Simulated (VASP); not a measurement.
# SnHSCl: constrained RPA: how the levels kept from screening move one pair's Coulomb integrals

SnHSCl, molecule in box, 4 atoms in the cell. PBE, constrained RPA for the effective Coulomb interaction; PAW potentials S_GW, Sn_d_GW, Cl_GW, H_GW (PBE set).

Room added around the molecule (Å): 8; Target states: HOMO and LUMO; Empty bands asked for: 328; Cutoff of the response function (eV): 80.

## Input

INCAR.step1:
```
ALGO = Normal
EDIFF = 1E-7
ENCUT = 420
GGA = PE
ISMEAR = -1
LASPH = T
LCHARG = F
LWAVE = T
NELM = 150
PREC = Accurate
SIGMA = 0.02
```

INCAR.step2, as INCAR.step1 but for:
```
- NELM = 150
+ LOPTICS = T
+ NBANDS = 342
+ NELM = 40
+ NELMIN = 12
```

INCAR.step3:
```
ALGO = CRPA
ENCUT = 420
ENCUTGW = 80
GGA = PE
ISMEAR = -1
LASPH = T
LCHARG = F
LOCALIZED_BASIS = BLOCH
LWAVE = F
NBANDS = 344
NTARGET_STATES = 14 15
PREC = Accurate
PRECFOCK = Fast
SIGMA = 0.02
```

INCAR.step4, as INCAR.step3 but for:
```
+ NCRPA_BANDS = 14 15
```

INCAR.step5 to INCAR.step6 change the same tag again: NCRPA_BANDS = 13 14 15 16, 12 13 14 15 16 17.

KPOINTS:
```
k-points
0
Gamma
  1 1 1
```

POSCAR:
```
SnHSCl
1.0
   10.5700000000      0.0000000000      0.0000000000
    0.0000000000     11.4400000000      0.0000000000
    0.0000000000      0.0000000000      9.0200000000
S Sn Cl H
1 1 1 1
Direct
    0.5279280900      0.6502972000      0.4435975600
    0.3783159900      0.4894405600      0.4511252800
    0.5187606400      0.3497028000      0.5564024400
    0.6216840100      0.5860314700      0.5026995600
```

Commands (each step's output is kept before the next begins):
```
cat potpaw_PBE.64/S_GW/POTCAR potpaw_PBE.64/Sn_d_GW/POTCAR potpaw_PBE.64/Cl_GW/POTCAR potpaw_PBE.64/H_GW/POTCAR > POTCAR
cp INCAR.step1 INCAR
mpirun -np 4 vasp_std > vasp.out
cp INCAR.step2 INCAR
mpirun -np 4 vasp_std > vasp.out
cp INCAR.step3 INCAR
mpirun -np 4 vasp_std > vasp.out
rm WFULL*.tmp
cp INCAR.step4 INCAR
mpirun -np 4 vasp_std > vasp.out
rm WFULL*.tmp
cp INCAR.step5 INCAR
mpirun -np 4 vasp_std > vasp.out
rm WFULL*.tmp
cp INCAR.step6 INCAR
mpirun -np 4 vasp_std > vasp.out
```

## Result

- Smallest screened Coulomb mean in the table (eV): 5.90
- Largest (eV): 6.02

The same integrals with different levels kept from screening:

| Transitions left out of the screening | Number of target states | Screened Coulomb mean (eV) | Screened exchange between states (eV) | Bare exchange between states (eV) |
|---|---|---|---|---|
| nothing | 2 | 5.90 | 0.21 | 0.48 |
| HOMO and LUMO (bands 14 to 15) | 2 | 5.91 | 0.28 | 0.48 |
| HOMO-1 to LUMO+1 (bands 13 to 16) | 2 | 5.95 | 0.28 | 0.48 |
| HOMO-2 to LUMO+2 (bands 12 to 17) | 2 | 6.02 | 0.30 | 0.48 |

Target levels:

| Band | Energy (eV) | Occupation |
|---|---|---|
| 14 | -5.87 | 1.00 |
| 15 | -2.87 | 0.00 |

VASP 6.6.1 took 161 s on 4 cores (Intel Xeon Platinum 8259CL @ 2.50GHz (Skylake/Cascade Lake)), a shared host.
